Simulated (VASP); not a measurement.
Output of a VASP run:

File OSZICAR:
```
       N       E                     dE             d eps       ncg     rms          rms(c)
DAV:   1     0.636066797668E+03    0.63607E+03   -0.29416E+04   936   0.111E+03
DAV:   2    -0.684251704235E+01   -0.64291E+03   -0.60622E+03   857   0.367E+02
DAV:   3    -0.588475711080E+02   -0.52005E+02   -0.49782E+02   970   0.111E+02
DAV:   4    -0.604721409607E+02   -0.16246E+01   -0.16102E+01   885   0.178E+01
DAV:   5    -0.604904029687E+02   -0.18262E-01   -0.18252E-01   935   0.223E+00    0.267E+01
DAV:   6    -0.605165073463E+02   -0.26104E-01   -0.70109E+01   904   0.596E+01    0.277E+01
DAV:   7    -0.550477468261E+02    0.54688E+01   -0.28926E+01   848   0.422E+01    0.846E+00
DAV:   8    -0.554260805729E+02   -0.37833E+00   -0.20228E+00   863   0.569E+00    0.445E+00
DAV:   9    -0.555222563844E+02   -0.96176E-01   -0.48631E-01   884   0.438E+00    0.191E+00
DAV:  10    -0.555272920268E+02   -0.50356E-02   -0.54633E-02   864   0.161E+00    0.882E-01
DAV:  11    -0.555277691420E+02   -0.47712E-03   -0.86463E-03   935   0.651E-01    0.417E-01
DAV:  12    -0.555289752770E+02   -0.12061E-02   -0.29120E-03  1001   0.271E-01    0.213E-01
DAV:  13    -0.555300970797E+02   -0.11218E-02   -0.40790E-04   903   0.832E-02    0.135E-01
DAV:  14    -0.555308538858E+02   -0.75681E-03   -0.58477E-04   889   0.129E-01    0.335E-02
DAV:  15    -0.555308984063E+02   -0.44521E-04   -0.87937E-05   892   0.408E-02    0.248E-02
DAV:  16    -0.555309069288E+02   -0.85225E-05   -0.95599E-06   812   0.219E-02    0.112E-02
DAV:  17    -0.555309078743E+02   -0.94544E-06   -0.25302E-06   573   0.744E-03
   1 F= -.55530908E+02 E0= -.55495022E+02  d E =-.717713E-01  mag=    11.7080
```

### OUTCAR
```
------------------------ aborting loop because EDIFF is reached ----------------------------------------
  FORCE on cell =-STRESS in cart. coord.  units (eV):
  Direction    XX          YY          ZZ          XY          YZ          ZX
  --------------------------------------------------------------------------------------
  Total        3.8425191      3.8425191      4.2575123      0.0000000      0.0000000      0.0000000
  in kB       49.9011921     49.9011916     55.2905355      0.0000000      0.0000000      0.0000000
  external PRESSURE =      51.6976397 kB  Pullay stress =       0.0000000 kB
  volume of cell :      123.37
      direct lattice vectors                 reciprocal lattice vectors
     3.482272000  0.000000000  0.000000000     0.287168837  0.165797006  0.000000000
    -1.741136000  3.015736000  0.000000000     0.000000000  0.331594012  0.000000000
     0.000000000  0.000000000 11.747885000     0.000000000  0.000000000  0.085121705
 POSITION                                       TOTAL-FORCE (eV/Angst)
 -----------------------------------------------------------------------------------
     -0.00000      2.01049      1.46849        -0.000000      0.000000      0.039833
      1.74114      1.00524      7.34243         0.000000      0.000000      0.039833
      1.74114      1.00524     10.27940        -0.000000      0.000000     -0.039833
     -0.00000      2.01049      4.40546        -0.000000     -0.000000     -0.039833
      0.00000      0.00000      0.00000         0.000000      0.000000      0.000000
      0.00000      0.00000      5.87394         0.000000      0.000000      0.000000
     -0.00000      2.01049      8.81091         0.000000      0.000000      0.000000
      1.74114      1.00524      2.93697         0.000000     -0.000000      0.000000
 -----------------------------------------------------------------------------------
    total drift:                               -0.000925      0.000766     -0.000004
  FREE ENERGIE OF THE ION-ELECTRON SYSTEM (eV)
  ---------------------------------------------------
  free  energy   TOTEN  =       -55.5309078743 eV

  energy  without entropy=      -55.4591366020  energy(sigma->0) =      -55.49502224

 total charge

# of ion       s       p       d       tot
------------------------------------------
    1        0.293   6.254   5.137  11.684
    2        0.293   6.254   5.137  11.684
    3        0.293   6.254   5.137  11.684
    4        0.293   6.254   5.137  11.684
    5        1.225   1.578   0.061   2.863
    6        1.225   1.578   0.061   2.863
    7        1.220   1.555   0.068   2.843
    8        1.220   1.555   0.068   2.843
--------------------------------------------------
tot          6.060  31.281  20.807  58.148

 magnetization (x)

# of ion       s       p       d       tot
------------------------------------------
    1        0.046   0.022   2.912   2.980
    2        0.046   0.022   2.912   2.980
    3        0.046   0.022   2.912   2.980
    4        0.046   0.022   2.912   2.980
    5        0.012  -0.092   0.007  -0.074
    6        0.012  -0.092   0.007  -0.074
    7        0.002  -0.130   0.006  -0.123
    8        0.002  -0.130   0.006  -0.123
--------------------------------------------------
tot          0.212  -0.359  11.674  11.528
```
(Selected blocks of OUTCAR.)

### POSCAR
```
MnAs
1
    3.4822720000     0.0000000000     0.0000000000
   -1.7411360000     3.0157360000     0.0000000000
    0.0000000000     0.0000000000    11.7478850000
Mn As
4 4
Direct
  0.3333330000   0.6666670000   0.1250000000
  0.6666670000   0.3333330000   0.6250000000
  0.6666670000   0.3333330000   0.8750000000
  0.3333330000   0.6666670000   0.3750000000
  0.0000000000   0.0000000000   0.0000000000
  0.0000000000   0.0000000000   0.5000000000
  0.3333330000   0.6666670000   0.7500000000
  0.6666670000   0.3333330000   0.2500000000
```

Reconstruct the remaining input files.

This is not unique; one that fits is the input of the run itself, PBE GGA, plane waves, VASP's PBE PAW potentials (set 64).

INCAR:
```
SYSTEM = MnAs
PREC = Accurate
ENCUT = 300
EDIFF = 1E-6
NELM = 100
ALGO = Normal
LREAL = .FALSE.
LASPH = .TRUE.
ISMEAR = 0
SIGMA = 0.136
GGA = PE
LMAXMIX = 4
LWAVE = .FALSE.
LCHARG = .FALSE.
ISIF = 2
ISPIN = 2
MAGMOM = 4.0 4.0 4.0 4.0 0.0 0.0 0.0 0.0
LORBIT = 11
```

File KPOINTS:
```
kpoints
0
gamma
  4 4 1
```

POTCAR, in this order: Mn_pv As (PBE.64 set). Program: vasp_std.

At this cut-off the stress carries a Pulay error, which pulls relaxed volumes low. The moments were started parallel, and other spin orders were not tried in this run.

The structure was generated: MnAs was put into an ordered model structure, which need not be its known phase. The cell was not relaxed at this level. The k-mesh is coarse (spacing up to 0.53 per Å, 2π included), so the numbers may not be converged in it.
